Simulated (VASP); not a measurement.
A cell of AlN (zinc blende) near equilibrium:

```
CELL_PARAMETERS angstrom
      0.00000     2.20055     2.20055
      2.20055     0.00000     2.20055
      2.20055     2.20055     0.00000
ATOMIC_POSITIONS crystal
  Al 0.00000 0.00000 0.00000
  N  0.25000 0.25000 0.25000
```

Level of theory: PBE GGA, VASP's PBE PAW potentials (set 64) (plane waves; VASP 6.6.1).

```json
[
 {"run": "as it is", "ΔE (meV/atom)": "0.0", "σxx": "-0.12", "σyy": "-0.12", "σzz": "-0.12", "largest shear component, with its sign (GPa)": "0.00", "gap (eV)": "3.31"},
 {"run": "after one change", "ΔE (meV/atom)": "3.6", "σxx": "-2.89", "σyy": "-5.73", "σzz": "-2.89", "largest shear component, with its sign (GPa)": "0.00", "gap (eV)": "3.24"}
]
```
Stress is in GPa, positive when the cell is compressed; gaps are those on the k-mesh, and 0.00 means metallic.

**Question.** Name the change that produced these shifts.
A) uniaxial strain of +2.0 % along y
B) biaxial strain of -1.5 % in the xy plane
C) shear strain γ_xz = -4.0 %
D) shear strain γ_yz = -4.0 % with the ions relaxed

**Answer.** A, uniaxial strain of +2.0 % along y

The compound is AlN in the zinc blende structure, a metastable form; wurtzite is the usual one.
